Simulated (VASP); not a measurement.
# Hf3Br2N2 in VASP: single point with PBE

Aim: the single point of Hf3Br2N2 with PBE.

Program: VASP 6.6.1. These are calculated values, not measurements. Logs are shortened: lines on timing, memory, paths and dates and some standing lists are left out, and cuts for length are marked.

### 1 The cell of the first run

The cell holds a slab with vacuum, 7 atoms: a = 3.390 Å, b = 3.390 Å, c = 23.500 Å, α = 90.00°, β = 90.00°, γ = 120.00°.

### 2 Single point, PBE

File INCAR:

```
SYSTEM = Hf3Br2N2
PREC = Accurate
ENCUT = 520
EDIFF = 1E-7
ISMEAR = -1
SIGMA = 0.05
LREAL = .False.
LASPH = .True.
NELM = 60
ALGO = Normal
ISIF = 2
LWAVE = .False.
LCHARG = .False.
LDIPOL = .True.
IDIPOL = 3
DIPOL = 0.5 0.5 0.500
GGA = PE
NBANDS = 36
```

File KPOINTS:

```
regular mesh
0
Gamma
  12 12 1
  0 0 0
```

File POSCAR:

```
Hf3Br2N2
1.0
    3.3898567072      0.0000000000      0.0000000000
   -1.6949283536      2.9357020237      0.0000000000
    0.0000000000      0.0000000000     23.5000000000
Br Hf N
2 3 2
Direct
    0.6666666667      0.3333333333      0.6847491733
    0.6666666667      0.3333333333      0.3152508267
    0.3333333333      0.6666666667      0.6007674028
    0.6666666667      0.3333333333      0.5000000000
    0.0000000000      0.0000000000      0.3992325972
    0.0000000000      0.0000000000      0.5558588686
    0.3333333333      0.6666666667      0.4441411314
```

Potentials or basis: VASP PAW PBE potentials, release 64 (Br, Hf_pv, N).

On the command line:

```
> cat potpaw_PBE.64/Br/POTCAR potpaw_PBE.64/Hf_pv/POTCAR potpaw_PBE.64/N/POTCAR > POTCAR
> mpirun -np 1 vasp_std > vasp.out
```

OUTCAR:

```text
SYSTEM = Hf3Br2N2
   PREC = Accurate
   ENCUT = 520
   EDIFF = 1E-7
   ISMEAR = -1
   LREAL = .False.
   LASPH = .True.
   NELM = 60
   ISIF = 2
   GGA = PE

 ion  position               nearest neighbor table
   1  0.667  0.333  0.685-   3 2.78   3 2.78   3 2.78
   2  0.667  0.333  0.315-   5 2.78   5 2.78   5 2.78
   3  0.333  0.667  0.601-   6 2.22   6 2.22   6 2.22   1 2.78   1 2.78   1 2.78   4 3.07   4 3.07
                             4 3.07
   4  0.667  0.333  0.500-   7 2.36   6 2.36   7 2.36   6 2.36   6 2.36   7 2.36   3 3.07   5 3.07
                             3 3.07   5 3.07   5 3.07   3 3.07
   5  0.000  0.000  0.399-   7 2.22   7 2.22   7 2.22   2 2.78   2 2.78   2 2.78   4 3.07   4 3.07
                             4 3.07
   6  0.000  0.000  0.556-   3 2.22   3 2.22   3 2.22   4 2.36   4 2.36   4 2.36
   7  0.333  0.667  0.444-   5 2.22   5 2.22   5 2.22   4 2.36   4 2.36   4 2.36

  LATTYP: Found a hexagonal cell.
 ALAT       =     3.3898567072
 C/A-ratio  =     6.9324464217

  Lattice vectors:

 A1 = (   3.3898567072,   0.0000000000,   0.0000000000)
 A2 = (  -1.6949283536,   2.9357020237,   0.0000000000)
 A3 = (   0.0000000000,   0.0000000000,  23.5000000000)

Analysis of symmetry for initial positions (statically):
=====================================================================
 Subroutine PRICEL returns:
 Original cell was already a primitive cell.

 Routine SETGRP: Setting up the symmetry group for a
 hexagonal supercell.

 Subroutine GETGRP returns: Found 12 space group operations
 (whereof  6 operations were pure point group operations)
 out of a pool of 24 trial point group operations.

The static configuration has the point symmetry C_3v.
 The point group associated with its full space group is D_3d.

Analysis of symmetry for dynamics (positions and initial velocities):
=====================================================================
 Subroutine PRICEL returns:
 Original cell was already a primitive cell.

 Routine SETGRP: Setting up the symmetry group for a
 hexagonal supercell.

 Subroutine GETGRP returns: Found 12 space group operations
 (whereof  6 operations were pure point group operations)
 out of a pool of 24 trial point group operations.

The dynamic configuration has the point symmetry C_3v.
 The point group associated with its full space group is D_3d.

 Subroutine INISYM returns: Found 12 space group operations
 (whereof  6 operations are pure point group operations),
 and found     1 'primitive' translations

----------------------------------------------------------------------------------------

                                     Primitive cell

  volume of cell :     233.8628

  direct lattice vectors                    reciprocal lattice vectors
     3.389856707  0.000000000  0.000000000     0.294997720  0.170317013  0.000000000
    -1.694928354  2.935702024  0.000000000     0.000000000  0.340634026  0.000000000
     0.000000000  0.000000000 23.500000000     0.000000000  0.000000000  0.042553191

  length of vectors
     3.389856707  3.389856707 23.500000000     0.340634026  0.340634026  0.042553191

  position of ions in fractional coordinates (direct lattice)
     0.666666667  0.333333333  0.684749173
     0.666666667  0.333333333  0.315250827
     0.333333333  0.666666667  0.600767403
     0.666666667  0.333333333  0.500000000
     0.000000000  0.000000000  0.399232597
     0.000000000  0.000000000  0.555858869
     0.333333333  0.666666667  0.444141131

  ion indices of the primitive-cell ions
   primitive index   ion index
                 1           1
                 2           2
                 3           3
                 4           4
                 5           5
                 6           6
                 7           7

----------------------------------------------------------------------------------------

 KPOINTS: regular mesh

Automatic generation of k-mesh.
 Grid dimensions read from file:
 generate k-points for:   12   12    1

 Generating k-lattice:

  Cartesian coordinates                     Fractional coordinates (reciprocal lattice)
     0.024583143  0.014193084  0.000000000     0.083333333 -0.000000000  0.000000000
     0.000000000  0.028386169  0.000000000     0.000000000  0.083333333  0.000000000
     0.000000000  0.000000000  0.042553191     0.000000000  0.000000000  1.000000000

  Length of vectors
     0.028386169  0.028386169  0.042553191

  Shift w.r.t. Gamma in fractional coordinates (k-lattice)
     0.000000000  0.000000000  0.000000000

 Subroutine IBZKPT returns following result:
 ===========================================

 Found     19 irreducible k-points:

 Following reciprocal coordinates:
            Coordinates               Weight
  0.000000  0.000000  0.000000      1.000000
  0.083333  0.000000  0.000000      6.000000
  0.166667  0.000000  0.000000      6.000000
  0.250000  0.000000  0.000000      6.000000
  0.333333  0.000000  0.000000      6.000000
  0.416667  0.000000  0.000000      6.000000
[... 11 lines left out ...]
  0.333333  0.250000  0.000000     12.000000
  0.333333  0.333333  0.000000      2.000000
   k-points           NKPTS =     19   k-points in BZ     NKDIM =     19   number of bands    NBANDS=     36
   number of dos      NEDOS =    301   number of ions     NIONS =      7
   total plane-waves  NPLWV = 141120
   dimension x,y,z NGX =    28 NGY =   28 NGZ =  180
   dimension x,y,z NGXF=    56 NGYF=   56 NGZF=  360
   ions per type =               2   3   2
   NGX,Y,Z   is equivalent  to a cutoff of  13.73, 13.73, 12.73 a.u.
   NGXF,Y,Z  is equivalent  to a cutoff of  27.46, 27.46, 25.47 a.u.
 SYSTEM =  Hf3Br2N2
   PREC   = accura    normal or accurate (medium, high low for compatibility)
   ISTART =      0    job   : 0-new  1-cont  2-samecut
   ICHARG =      2    charge: 1-file 2-atom 10-const
   ISPIN  =      1    spin polarized calculation?
   LNONCOLLINEAR =      F non collinear calculations
   LSORBIT =      F    spin-orbit coupling
   LASPH  =      T    aspherical Exc in radial PAW
   ENCUT  =  520.0 eV  38.22 Ry    6.18 a.u.   6.30  6.30 43.69*2*pi/ulx,y,z
   NELM   =     60;   NELMIN=  2; NELMDL= -5     # of ELM steps
   EDIFF  = 0.1E-06   stopping-criterion for ELM
   LREAL  =      F    real-space projection
   EDIFFG = 0.1E-05   stopping-criterion for IOM
   NSW    =      0    number of steps for IOM
   IBRION =     -1    ionic relax: 0-MD 1-quasi-New 2-CG
   NFREE  =      0    steps in history (QN), initial steepest desc. (CG)
   ISIF   =      2    stress and relaxation
   ISYM   =      2    0-nonsym 1-usesym 2-fastsym
   POTIM  = 0.5000    time-step for ionic-motion
   TEBEG  =    0.0;   TEEND  =   0.0 temperature during run
   PSTRESS=    0.0 pullay stress
   NELECT =      54.0000    total number of electrons
   NUPDOWN=      -1.0000    fix difference up-down
   EMIN   =  10.00;   EMAX   =-10.00  energy-range for DOS
   EFERMI =   0.00;   METHOD = LEGACY
   ISMEAR =    -1;   SIGMA  =   0.05  broadening in eV -4-tet -1-fermi 0-gaus
   EFERMI_NEDOS =   21; number of points for ismear=-14 and -15
   IALGO  =     38    algorithm
   IMIX   =      4    mixing-type and parameters
     AMIX     =   0.40;   BMIX     =  1.00
     AMIX_MAG =   1.60;   BMIX_MAG =  1.00
  volume/ion in A,a.u.               =      33.41       225.45
  Fermi-wavevector in a.u.,A,eV,Ry     =   1.004351  1.897949 13.724493  1.008722
  Thomas-Fermi vector in A             =   2.136962
   LORBIT       =      0    0 simple, 1 ext, 2 COOP (PROOUT), +10 PAW based schemes
   GGA     = PE    functional components
   LHFCALC =     F    Hartree Fock is set to
   AEXX    =    0.0000 exact exchange contribution
   IVDW    =     0    specifies the selected vdW correction
   LEPSILON=     F    determine dielectric tensor
   LRPA    =     F    only Hartree local field effects (RPA)
 non-spin polarized calculation
  energy-cutoff  :      520.00
  volume of cell :      233.86
 maximum number of plane-waves:      6329
 NGX is ok and might be reduce to    28
   NGX = 13   NGY = 13   NGZ = 87

 dipolmoment           0.000000      0.000000      0.000000 electrons x Angstroem

 number of electron      53.9999998 magnetization

 dipolmoment           0.000000      0.000000     -0.000000 electrons x Angstroem

 Free energy of the ion-electron system (eV)
  ---------------------------------------------------
  ext. energy  EPLUGINS =         0.00000000
  ---------------------------------------------------
  free energy    TOTEN  =       -59.51634752 eV

  energy without entropy =      -59.50063315  energy(sigma->0) =      -59.50849033

 E-fermi :   1.7638     XC(G=0):  -5.9709

 val. band max:        1.6896816499   @ k =   0.1667   0.0000   0.0000
 cond. band min:       1.8000114099   @ k =   0.0833   0.0000   0.0000
 fundamental gap:      0.1103297599
 Fermi energy:         1.7637832601

 k-point     1 :       0.0000    0.0000    0.0000
  band No.  band energies     occupation
      1     -30.3920      2.00000
      2     -30.1579      2.00000
      3     -29.8562      2.00000
      4     -29.8562      2.00000
      5     -29.8445      2.00000
      6     -29.8445      2.00000
[... 28 lines left out ...]
     35       3.9090      0.00000
     36       3.9090      0.00000

 k-point     2 :       0.0833    0.0000    0.0000
  band No.  band energies     occupation
      1     -30.3799      2.00000
      2     -30.1594      2.00000
      3     -29.8859      2.00000
      4     -29.8779      2.00000
      5     -29.8647      2.00000
      6     -29.8506      2.00000
[... 28 lines left out ...]
     35       4.0325      0.00000
     36       4.4325      0.00000

 k-point     3 :       0.1667    0.0000    0.0000
  band No.  band energies     occupation
      1     -30.3478      2.00000
      2     -30.1664      2.00000
      3     -29.9699      2.00000
      4     -29.9549      2.00000
      5     -29.8875      2.00000
      6     -29.8672      2.00000
[... 28 lines left out ...]
     35       4.4139      0.00000
     36       4.7294      0.00000

 k-point     4 :       0.2500    0.0000    0.0000
  band No.  band energies     occupation
      1     -30.3104      2.00000
      2     -30.1887      2.00000
      3     -30.0608      2.00000
      4     -30.0558      2.00000
      5     -29.9181      2.00000
      6     -29.8899      2.00000
[... 28 lines left out ...]
     35       4.6371      0.00000
     36       5.2494      0.00000

 k-point     5 :       0.3333    0.0000    0.0000
  band No.  band energies     occupation
      1     -30.3059      2.00000
      2     -30.2289      2.00000
      3     -30.1558      2.00000
      4     -30.0956      2.00000
      5     -29.9482      2.00000
      6     -29.9125      2.00000
[... 460 lines left out ...]
 k-point    17 :       0.2500    0.2500    0.0000
  band No.  band energies     occupation
      1     -30.2835      2.00000
      2     -30.2368      2.00000
      3     -30.1526      2.00000
      4     -30.1400      2.00000
      5     -30.0412      2.00000
      6     -30.0194      2.00000
[... 28 lines left out ...]
     35       5.6515      0.00000
     36       5.8250      0.00000

 k-point    18 :       0.3333    0.2500    0.0000
  band No.  band energies     occupation
      1     -30.2809      2.00000
      2     -30.2286      2.00000
      3     -30.1851      2.00000
      4     -30.1246      2.00000
      5     -30.0756      2.00000
      6     -30.0576      2.00000
[... 28 lines left out ...]
     35       5.9932      0.00000
     36       6.0274      0.00000

 k-point    19 :       0.3333    0.3333    0.0000
  band No.  band energies     occupation
      1     -30.2279      2.00000
      2     -30.2205      2.00000
      3     -30.2204      2.00000
      4     -30.1049      2.00000
      5     -30.1041      2.00000
      6     -30.1041      2.00000
[... 28 lines left out ...]
     35       6.3169      0.00000
     36       6.3529      0.00000

------------------------ aborting loop because EDIFF is reached ----------------------------------------

 vacuum level on the upper side and lower side of the slab       (xc-potential included)        -0.114        -0.114

  FORCE on cell =-STRESS in cart. coord.  units (eV):
  Direction    XX          YY          ZZ          XY          YZ          ZX
  --------------------------------------------------------------------------------------
  -------------------------------------------------------------------------------------
  Total       -0.8346373     -0.8346373     -0.8212938      0.0000000      0.0000000      0.0000000
  in kB       -5.7180401     -5.7180401     -5.6266246      0.0000000      0.0000000      0.0000000
  external PRESSURE =      -5.6875683 kB  Pullay stress =       0.0000000 kB

 VOLUME and BASIS-vectors are now :
 -----------------------------------------------------------------------------
  energy-cutoff  :      520.00
  volume of cell :      233.86
      direct lattice vectors                 reciprocal lattice vectors
     3.389856707  0.000000000  0.000000000     0.294997720  0.170317013  0.000000000
    -1.694928354  2.935702024  0.000000000     0.000000000  0.340634026  0.000000000
     0.000000000  0.000000000 23.500000000     0.000000000  0.000000000  0.042553191

 POSITION                                       TOTAL-FORCE (eV/Angst)
 -----------------------------------------------------------------------------------
      1.69493      0.97857     16.09161         0.000000     -0.000000     -0.053433
      1.69493      0.97857      7.40839        -0.000000      0.000000      0.053433
     -0.00000      1.95713     14.11803         0.000000      0.000000     -0.064849
      1.69493      0.97857     11.75000         0.000000      0.000000      0.000000
      0.00000      0.00000      9.38197        -0.000000      0.000000      0.064849
      0.00000      0.00000     13.06268        -0.000000     -0.000000     -0.003668
     -0.00000      1.95713     10.43732         0.000000      0.000000      0.003668
 -----------------------------------------------------------------------------------
    total drift:                               -0.000000      0.000000     -0.000032

  FREE ENERGIE OF THE ION-ELECTRON SYSTEM (eV)
  ---------------------------------------------------
  free  energy   TOTEN  =       -59.5163475152 eV

  energy  without entropy=      -59.5006331491  energy(sigma->0) =      -59.50849033

 vacuum level on the upper side and lower side of the slab         4.917         4.917
```

Run time: 2.8 min. Hardware: 1 thread of Intel Xeon 6975P-C (Granite Rapids), shared host; peak memory 0.46 GiB.

What came out:

```yaml
Free_energy: -59.5163 eV
Largest_force: 0.065 eV/Å
Band_gap_on_the_k_mesh: zero (band 27 reaches 1.86 eV, above the bottom of band 28 at 1.67 eV)
```

Forces on the atoms (eV/Å):
```
Br   0.000  0.000 -0.053
Br   0.000  0.000  0.053
Hf   0.000  0.000 -0.065
Hf   0.000  0.000  0.000
Hf   0.000  0.000  0.065
N    0.000  0.000 -0.004
N    0.000  0.000  0.004
```

Caveat: spin-orbit coupling is left out, which moves the levels of the heavy elements.
